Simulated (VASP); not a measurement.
# Si (a cell with a defect) in VASP: further runs, part 2 of 3

VASP 6.6.1.

## (3) Single point, PBE

File INCAR:

```
SYSTEM = Si
PREC = Accurate
ENCUT = 520
EDIFF = 1E-7
ISMEAR = 0
SIGMA = 0.02
LREAL = Auto
LASPH = .TRUE.
NELM = 60
ALGO = Normal
ISIF = 2
LWAVE = .FALSE.
LCHARG = .FALSE.
GGA = PE
NELECT = 250.0
NBANDS = 163
```

File KPOINTS:

```
regular mesh
0
G
  1 1 1
  0 0 0
```

File POSCAR:

```
Si
1.0
   10.8600000000      0.0000000000      0.0000000000
    0.0000000000     10.8600000000      0.0000000000
    0.0000000000      0.0000000000     10.8600000000
Si
63
Direct
    0.4981313076      0.0003484346     -0.0009046961
    0.6271394107      0.1257586556      0.1244620626
    0.7487743094      0.2524641805     -0.0013234807
    0.8745687845      0.3754069982      0.1246104052
    0.7504032228      0.0012726519      0.2500920810
    0.8771545120      0.1244068140      0.3755062615
    0.0002653775      0.0011746777      0.0003944751
    0.1255714549      0.1243790976      0.1271989871
    0.2488321363      0.2496381215      0.0003821363
    0.3736350829      0.3760084715      0.1238968692
    0.4990190608      0.5052006446     -0.0051604972
    0.6232406998      0.6266913444      0.1230995396
    0.7449557090      0.7508719153     -0.0049886740
    0.8740290976      0.8763253223      0.1239976980
    0.2508428177     -0.0008901473      0.2526540516
    0.3763889503      0.1186456722      0.3813886740
    0.4992146409      0.2483958564      0.2516579190
    0.6272012891      0.3753939227      0.3744064457
    0.7487360037      0.5011837017      0.2476876611
    0.8745275322      0.6227750460      0.3743688766
    0.5018303867     -0.0107999079      0.5106891344
    0.6248500000      0.1254640884      0.6246825046
    0.7504046961      0.2496852670      0.4988358195
    0.8737548803      0.3761832413      0.6236339779
    0.7490419890      0.0002957643      0.7482881215
    0.8745743094      0.1256709945      0.8771824125
   -0.0024479742      0.5011582873     -0.0013328729
    0.1242277164      0.6228233886      0.1244470534
    0.2495825967      0.7518702578     -0.0009115101
    0.3746034991      0.8753559853      0.1253208103
   -0.0003372928      0.2502908840      0.2496604052
    0.1255237569      0.3728149171      0.3754895948
    0.2486869245      0.4995438306      0.2500686004
    0.3745728361      0.6249702578      0.3743297422
    0.4995080110      0.7504514733      0.2496922652
    0.6249393186      0.8753989871      0.3743560773
    0.0025209945     -0.0009116022      0.5008325967
    0.1313366483      0.1186472376      0.6262844383
    0.2508714549      0.2474906998      0.5008372928
    0.3746395028      0.3747953039      0.6246507366
    0.4982050645      0.5009442910      0.4995892265
    0.6177883978      0.6322337017      0.6238075506
    0.7490401473      0.7518183241      0.4995697053
    0.8752149171      0.8753289134      0.6246406998
    0.2609542357     -0.0110280847      0.7515571823
    0.3746245856      0.1253967772      0.8747307551
    0.4995315838      0.2503434622      0.7495441068
    0.6232425414      0.3771001842      0.8731944751
    0.7444587477      0.5055218232      0.7488902394
    0.8729334254      0.6266911602      0.8731886740
    0.0016290055      0.7507597606      0.2516930939
    0.1313433702      0.8735493554      0.3813958564
    0.0001961326      0.4995337017      0.4987915285
    0.1244189687      0.6250241252      0.6246580110
    0.2606563536      0.7480266114      0.5106172192
    0.4043818600      0.8452707182      0.6537201657
    0.0015529466      0.2484372007      0.7492300184
    0.1243494475      0.3753615101      0.8772002762
    0.2496507366      0.5009462247      0.7483118785
    0.3736493554      0.6316215470      0.8685630755
    0.6187658379      0.8764095764      0.8689287293
   -0.0003580110      0.7504367403      0.7495367403
    0.1245099448      0.8753734807      0.8747700737
```

Potentials or basis: VASP PAW PBE potentials, release 64 (Si).

The run is started by

```console
$ cat potpaw_PBE.64/Si/POTCAR > POTCAR
$ mpirun -np 1 vasp_gam > vasp.out
```

OUTCAR:

```text
SYSTEM = Si
   PREC = Accurate
   ENCUT = 520
   EDIFF = 1E-7
   ISMEAR = 0
   LREAL = Auto
   LASPH = .TRUE.
   NELM = 60
   ISIF = 2
   GGA = PE
   NELECT = 250.0

 ion  position               nearest neighbor table
   1  0.498  0.000  0.999-  46 2.34  30 2.35  61 2.35   2 2.38
   2  0.627  0.126  0.124-   5 2.34   3 2.35  17 2.37   1 2.38
   3  0.749  0.252  0.999-  26 2.35   2 2.35   4 2.35  48 2.36
   4  0.875  0.375  0.125-   3 2.35  27 2.35  19 2.35  31 2.35
   5  0.750  0.001  0.250-   2 2.34  14 2.35   6 2.35  36 2.36
   6  0.877  0.124  0.376-  31 2.35   5 2.35  23 2.35  37 2.36
[... 494 lines left out ...]
  Total       -7.3602508     -7.3794939     -7.3181431      1.7017687      1.5808744     -1.5188530
  in kB       -9.2069063     -9.2309773     -9.1542339      2.1287351      1.9775090     -1.8999267
  external PRESSURE =      -9.1973725 kB  Pullay stress =       0.0000000 kB

 VOLUME and BASIS-vectors are now :
 -----------------------------------------------------------------------------
  energy-cutoff  :      520.00
  volume of cell :     1280.82
      direct lattice vectors                 reciprocal lattice vectors
    10.860000000  0.000000000  0.000000000     0.092081031  0.000000000  0.000000000
     0.000000000 10.860000000  0.000000000     0.000000000  0.092081031  0.000000000
     0.000000000  0.000000000 10.860000000     0.000000000  0.000000000  0.092081031

 POSITION                                       TOTAL-FORCE (eV/Angst)
 -----------------------------------------------------------------------------------
      5.40971      0.00378     10.85018        -0.003059     -0.006769      0.002083
      6.81073      1.36574      1.35166        -0.001331     -0.009008      0.004693
      8.13169      2.74176     10.84563         0.002245     -0.016359      0.004750
      9.49782      4.07692      1.35327         0.002026     -0.002597      0.000683
      8.14938      0.01382      2.71600         0.000214     -0.016598      0.007150
      9.52590      1.35106      4.07800        -0.006750     -0.001888      0.004143
[... 55 lines left out ...]
     10.85611      8.14974      8.13997         0.002930     -0.000779     -0.001672
      1.35218      9.50656      9.50000         0.001681      0.000125     -0.000650
 -----------------------------------------------------------------------------------
    total drift:                                0.010091     -0.007725      0.006054

  FREE ENERGIE OF THE ION-ELECTRON SYSTEM (eV)
  ---------------------------------------------------
  free  energy   TOTEN  =      -344.2705386250 eV

  energy  without entropy=     -344.2705386250  energy(sigma->0) =     -344.27053863
```

OSZICAR:

```text
N       E                     dE             d eps       ncg     rms          rms(c)
DAV:   1     0.122816194135E+04    0.12282E+04   -0.10842E+05   326   0.134E+03
DAV:   2    -0.183159923843E+03   -0.14113E+04   -0.13268E+04   425   0.215E+02
DAV:   3    -0.345141449066E+03   -0.16198E+03   -0.15644E+03   412   0.632E+01
DAV:   4    -0.349926390974E+03   -0.47849E+01   -0.47582E+01   380   0.130E+01
DAV:   5    -0.350050599405E+03   -0.12421E+00   -0.12381E+00   388   0.234E+00    0.273E+01
DAV:   6    -0.345872396025E+03    0.41782E+01   -0.46868E+00   380   0.330E+00    0.164E+01
DAV:   7    -0.344198456864E+03    0.16739E+01   -0.44480E+00   364   0.358E+00    0.290E+00
DAV:   8    -0.344253410899E+03   -0.54954E-01   -0.39905E-01   412   0.117E+00    0.101E+00
DAV:   9    -0.344259769049E+03   -0.63581E-02   -0.41753E-02   380   0.429E-01    0.523E-01
DAV:  10    -0.344268707521E+03   -0.89385E-02   -0.30015E-02   380   0.296E-01    0.231E-01
DAV:  11    -0.344269713497E+03   -0.10060E-02   -0.47436E-03   364   0.117E-01    0.140E-01
DAV:  12    -0.344270425485E+03   -0.71199E-03   -0.10620E-03   364   0.704E-02    0.430E-02
DAV:  13    -0.344270527197E+03   -0.10171E-03   -0.27993E-04   372   0.328E-02    0.144E-02
DAV:  14    -0.344270535994E+03   -0.87972E-05   -0.24201E-05   388   0.923E-03    0.104E-02
DAV:  15    -0.344270537561E+03   -0.15670E-05   -0.64433E-06   364   0.512E-03    0.346E-03
DAV:  16    -0.344270538330E+03   -0.76933E-06   -0.88812E-07   396   0.184E-03    0.190E-03
DAV:  17    -0.344270538544E+03   -0.21389E-06   -0.20561E-07   244   0.100E-03    0.894E-04
DAV:  18    -0.344270538625E+03   -0.80825E-07   -0.89689E-08   196   0.594E-04
   1 F= -.34427054E+03 E0= -.34427054E+03  d E =-.156517E-13
```

stdout:

```text
POSCAR found type information on POSCAR Si
 POSCAR found :  1 types and      63 ions
 scaLAPACK will be used
 LDA part: xc-table for (Slater+PW92), standard interpolation
 POSCAR, INCAR and KPOINTS ok, starting setup
 FFT: planning ... GRIDC
 FFT: planning ... GRID_SOFT
 FFT: planning ... GRID
 WAVECAR not read
 entering main loop
 the old and the new charge density differ
 old charge density:   252.00000 new  250.00000
    0.273E+01
```

Run time: 3.8 min. Hardware: 1 thread of Intel Xeon 6975P-C (Granite Rapids), shared host; peak memory 1 GiB.

What came out:

* Free energy: -344.2705 eV
* Largest force: 0.454 eV/Å

Forces in eV/Å, atoms in the order of the input:
```
Si  -0.003 -0.007  0.002
Si  -0.001 -0.009  0.005
Si   0.002 -0.016  0.005
Si   0.002 -0.003  0.001
Si   0.000 -0.017  0.007
Si  -0.007 -0.002  0.004
Si   0.007 -0.013 -0.003
Si   0.002 -0.001 -0.007
Si   0.013 -0.006 -0.003
Si  -0.007 -0.014  0.012
Si   0.026 -0.034  0.035
Si   0.006 -0.005  0.022
Si   0.034 -0.028  0.034
Si   0.013  0.010  0.012
Si   0.002 -0.001 -0.004
Si  -0.024  0.019 -0.018
Si   0.002 -0.002  0.000
Si  -0.005 -0.004  0.009
Si   0.006 -0.004  0.015
Si   0.003  0.005  0.010
Si   0.018  0.058 -0.060
Si   0.000 -0.003  0.001
Si  -0.001 -0.006  0.014
Si   0.013 -0.014  0.000
Si   0.002 -0.007 -0.005
Si   0.004 -0.009 -0.002
Si   0.016 -0.002  0.006
Si   0.009  0.002  0.005
Si   0.009  0.002  0.000
Si   0.003 -0.003  0.006
Si   0.003 -0.005  0.002
Si   0.003  0.007  0.004
Si   0.017 -0.001  0.007
Si  -0.002  0.002  0.002
Si   0.000 -0.001  0.003
Si  -0.002  0.002  0.002
Si  -0.002  0.001  0.002
Si  -0.015  0.015 -0.015
Si   0.000  0.002  0.001
Si   0.005 -0.006  0.005
Si  -0.004  0.005  0.013
Si   0.084 -0.085 -0.013
Si  -0.005  0.003  0.013
Si   0.006 -0.005  0.006
Si  -0.063  0.062  0.012
Si   0.001 -0.002  0.000
Si   0.000 -0.003 -0.002
Si   0.004 -0.024  0.005
Si   0.037 -0.037  0.022
Si   0.023 -0.005  0.005
Si   0.001 -0.005 -0.001
Si  -0.020  0.027 -0.019
Si   0.005  0.000  0.015
Si   0.004  0.002  0.001
Si  -0.059 -0.022 -0.061
Si  -0.264  0.271 -0.251
Si   0.004 -0.004 -0.005
Si   0.009 -0.004 -0.002
Si   0.010  0.000 -0.005
Si  -0.008 -0.083  0.078
Si   0.080  0.008  0.075
Si   0.003 -0.001 -0.002
Si   0.002  0.000 -0.001
```

Caveat: the k points lie up to 0.58 Å⁻¹ apart; the cell carries a net charge on a neutralising background, which shifts energy and pressure; the cell is charged against a uniform background, so pressure and absolute levels hang on convention.

[end of part 2 of 3]
